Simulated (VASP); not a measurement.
All values below come from PBEsol GGA, VASP's PBE PAW potentials (set 64) (plane waves; VASP).

VASP input:

**KPOINTS**
```
Automatic mesh
0
Gamma
2 2 2
0 0 0
```

### INCAR
```
! general
SYSTEM   =  MnTlF3
PREC     =  Accurate
ENCUT    =  400   ! plane-wave cut-off (eV)
LREAL    =  .False.
LASPH    =  .True.   ! aspherical one-centre terms

! electronic loop
EDIFF    =  1E-6
NELM     =  100   ! most electronic steps
ALGO     =  Normal   ! blocked Davidson
LMAXMIX  =  4   ! l cut-off of mixed one-centre charges

! smearing
ISMEAR   =  -1   ! Fermi-Dirac
SIGMA    =  0.01

! functional
GGA      =  PS   ! PBEsol

! spin
ISPIN    =  2

! ions
ISIF     =  2

! output
LWAVE    =  .False.
LCHARG   =  .False.
LORBIT   =  11   ! lm-projected
```

**POSCAR**
```
MnTlF3
1.0
  2.9952900000  -2.9950950000   0.0000000000
  2.9952900000   2.9950950000   0.0000000000
 -0.0018550000   0.0000000000   4.2336900000
Mn Tl F
1 1 3
Cart
  2.9810255996   0.0000000000   2.0664217521
  5.9619044902  -0.0000000000   4.1942320092
  4.4788534149  -1.4992247532   2.0593514898
  4.4788534149   1.4992247532   2.0593514898
  2.9981305245  -0.0000000000   4.1814886023
```

POTCAR, in this order: Mn_pv Tl_d F (PBE.64 set). Program: vasp_std. The INCAR's line for the spin-polarised start is left out here.

What VASP printed:

OUTCAR:
```
 ion  position               nearest neighbor table
   1  0.498  0.498  0.488-   5 2.12   4 2.12   3 2.12   5 2.12   3 2.12   4 2.12   2 3.65
   2  0.996  0.996  0.991-   5 2.96   4 2.98   3 2.98   3 2.99   4 2.99   5 3.00   5 3.00   3 3.00
                             4 3.00   3 3.01   4 3.01   1 3.65
   3  0.998  0.498  0.486-   1 2.12   1 2.12   2 2.98   2 2.99   2 3.00   2 3.01
   4  0.498  0.998  0.486-   1 2.12   1 2.12   2 2.98   2 2.99   2 3.00   2 3.01
   5  0.501  0.501  0.988-   1 2.12   1 2.12   2 2.96   2 3.00   2 3.00
  LATTYP: Found a base centered monoclinic cell.
 ALAT       =     5.9905800000
 B/A-ratio  =     0.9999348978
 C/A-ratio  =     0.7067246254
 COS(beta)  =    -0.0004381520
 Subroutine PRICEL returns:
 Original cell was already a primitive cell.
 Subroutine GETGRP returns: Found  2 space group operations
The static configuration has the point symmetry C_1h.
The dynamic configuration has the point symmetry C_1h.
The overall configuration has the point symmetry C_1h.
 Subroutine INISYM returns: Found  2 space group operations
 Subroutine IBZKPT returns following result:
 Found      6 irreducible k-points:

 Following reciprocal coordinates:
            Coordinates               Weight
  0.000000  0.000000  0.000000      1.000000
  0.500000  0.000000  0.000000      2.000000
  0.500000  0.500000  0.000000      1.000000
  0.000000  0.000000  0.500000      1.000000
  0.500000  0.000000  0.500000      2.000000
  0.500000  0.500000  0.500000      1.000000
   k-points           NKPTS =      6   k-points in BZ     NKDIM =      6   number of bands    NBANDS=     30
   number of dos      NEDOS =    301   number of ions     NIONS =      5
   total plane-waves  NPLWV =  21952
   dimension x,y,z NGX =    28 NGY =   28 NGZ =   28
   dimension x,y,z NGXF=    56 NGYF=   56 NGZF=   56
   ions per type =               1   1   3
   PREC   = accura    normal or accurate (medium, high low for compatibility)
   ISTART =      0    job   : 0-new  1-cont  2-samecut
   ICHARG =      2    charge: 1-file 2-atom 10-const
   ISPIN  =      2    spin polarized calculation?
...
```

### OSZICAR
```
       N       E                     dE             d eps       ncg     rms          rms(c)
DAV:   1     0.409330612534E+03    0.40933E+03   -0.23107E+04   752   0.134E+03
DAV:   2    -0.149250626529E+01   -0.41082E+03   -0.38509E+03   814   0.399E+02
DAV:   3    -0.311084396651E+02   -0.29616E+02   -0.29348E+02   816   0.114E+02
DAV:   4    -0.314801972915E+02   -0.37176E+00   -0.37162E+00   794   0.138E+01
DAV:   5    -0.314851301220E+02   -0.49328E-02   -0.49328E-02   762   0.162E+00    0.149E+01
DAV:   6    -0.290689822028E+02    0.24161E+01   -0.31253E+01   760   0.379E+01    0.216E+01
DAV:   7    -0.286513991489E+02    0.41758E+00   -0.21522E+00   720   0.160E+01    0.116E+01
DAV:   8    -0.285083280961E+02    0.14307E+00   -0.45364E-01   774   0.577E+00    0.636E+00
DAV:   9    -0.284589242359E+02    0.49404E-01   -0.41229E-01   754   0.523E+00    0.906E-01
DAV:  10    -0.284574802206E+02    0.14440E-02   -0.67713E-02   740   0.207E+00    0.440E-01
DAV:  11    -0.284579281687E+02   -0.44795E-03   -0.30471E-03   744   0.430E-01    0.958E-02
DAV:  12    -0.284580460758E+02   -0.11791E-03   -0.18831E-04   750   0.104E-01    0.481E-02
DAV:  13    -0.284581242459E+02   -0.78170E-04   -0.54460E-05   742   0.530E-02    0.275E-02
DAV:  14    -0.284581371643E+02   -0.12918E-04   -0.17936E-05   756   0.301E-02    0.818E-03
DAV:  15    -0.284581379665E+02   -0.80224E-06   -0.18172E-06   676   0.848E-03
   1 F= -.28458138E+02 E0= -.28458138E+02  d E =-.317582E-14  mag=     5.0000
```

OUTCAR:
```
------------------------ aborting loop because EDIFF is reached ----------------------------------------
  FORCE on cell =-STRESS in cart. coord.  units (eV):
  Direction    XX          YY          ZZ          XY          YZ          ZX
  --------------------------------------------------------------------------------------
  Total       -3.6443283     -3.6429327     -3.6155325      0.0000000      0.0000000      0.0106518
  in kB      -76.8651614    -76.8357267    -76.2578088      0.0000000      0.0000000      0.2246648
  external PRESSURE =     -76.6528990 kB  Pullay stress =       0.0000000 kB
  volume of cell :       75.96
      direct lattice vectors                 reciprocal lattice vectors
     2.995290000 -2.995095000  0.000000000     0.166928745 -0.166939613  0.000073140
     2.995290000  2.995095000  0.000000000     0.166928745  0.166939613  0.000073140
    -0.001855000  0.000000000  4.233690000     0.000000000  0.000000000  0.236200572
 POSITION                                       TOTAL-FORCE (eV/Angst)
 -----------------------------------------------------------------------------------
      2.98103      0.00000      2.06642        -0.008530      0.000000      0.007451
      5.96190      0.00000      4.19423         0.008842      0.000000     -0.006567
      4.47885     -1.49922      2.05935         0.004364      0.000791      0.000778
      4.47885      1.49922      2.05935         0.004364     -0.000791      0.000778
      2.99813      0.00000      4.18149        -0.009040      0.000000     -0.002439
 -----------------------------------------------------------------------------------
    total drift:                                0.001060      0.000000     -0.001611
  FREE ENERGIE OF THE ION-ELECTRON SYSTEM (eV)
  ---------------------------------------------------
  free  energy   TOTEN  =       -28.4581379665 eV

  energy  without entropy=      -28.4581379665  energy(sigma->0) =      -28.45813797

 total charge

# of ion       s       p       d       tot
------------------------------------------
    1        0.178   6.156   4.927  11.260
    2        1.333   0.085   9.675  11.093
    3        1.770   4.348   0.000   6.117
    4        1.770   4.348   0.000   6.117
    5        1.770   4.348   0.000   6.118
--------------------------------------------------
tot          6.821  19.284  14.602  40.706

 magnetization (x)

# of ion       s       p       d       tot
------------------------------------------
    1        0.037   0.018   4.508   4.563
    2       -0.002   0.005   0.000   0.003
    3        0.008   0.052   0.000   0.060
    4        0.008   0.052   0.000   0.060
    5        0.008   0.052   0.000   0.060
--------------------------------------------------
tot          0.059   0.178   4.508   4.745
```
(Selected blocks of OUTCAR.)

### OUTCAR
```
 val. band max:        4.4522250534   @ k =   0.5000   0.5000   0.5000

 cond. band min:       5.4629770872   @ k =   0.0000   0.0000   0.5000


 Fermi energy:         4.7679306615

 spin component 1

 k-point     1 :       0.0000    0.0000    0.0000
  band No.  band energies     occupation
      1     -45.6971      1.00000
      2     -45.6971      1.00000
      3     -45.6968      1.00000
      4     -19.7255      1.00000
      5     -19.2800      1.00000
      6     -19.2775      1.00000
      7      -6.8364      1.00000
      8      -6.8361      1.00000
      9      -6.7696      1.00000
     10      -6.7694      1.00000
     11      -6.7693      1.00000
     12      -2.3415      1.00000
     13      -2.3395      1.00000
     14      -2.3393      1.00000
     15      -1.3959      1.00000
     16      -0.5950      1.00000
     17      -0.5950      1.00000
     18      -0.5933      1.00000
     19      -0.5730      1.00000
     20      -0.5726      1.00000
     21      -0.5723      1.00000
     22       1.7887      1.00000
     23       1.7889      1.00000
     24       1.7897      1.00000
     25       2.3816      1.00000
     26       2.3835      1.00000
     27       8.4680      0.00000
     28       9.7022      0.00000
     29       9.7056      0.00000
     30       9.7090      0.00000

 k-point     2 :       0.5000    0.0000    0.0000
  band No.  band energies     occupation
      1     -45.6999      1.00000
      2     -45.6973      1.00000
      3     -45.6970      1.00000
      4     -19.5712      1.00000
      5     -19.3492      1.00000
      6     -19.2801      1.00000
      7      -6.8862      1.00000
      8      -6.8446      1.00000
      9      -6.8444      1.00000
     10      -6.7648      1.00000
     11      -6.7561      1.00000
     12      -2.9463      1.00000
     13      -2.8128      1.00000
     14      -1.9598      1.00000
     15      -1.9564      1.00000
     16      -1.2826      1.00000
...
```

At this cut-off the stress carries a Pulay error, which pulls relaxed volumes low.  The run has a spin-polarised start. Other spin orders were not tried in this run. Unless said otherwise, spin-orbit coupling is left out, though it shifts the bands of the heavy elements here.

The structure comes from a computed database's MnTlF3 entry; how it stands against other phases isn't given here. The cell was not relaxed at this level. The k-mesh is coarse (spacing up to 0.74 per Å, 2π included), so the numbers may not be converged in it. The run is one of a series of settings (KPOINTS 2×2×2 Γ-centred mesh against the base run), some of them coarse on purpose.
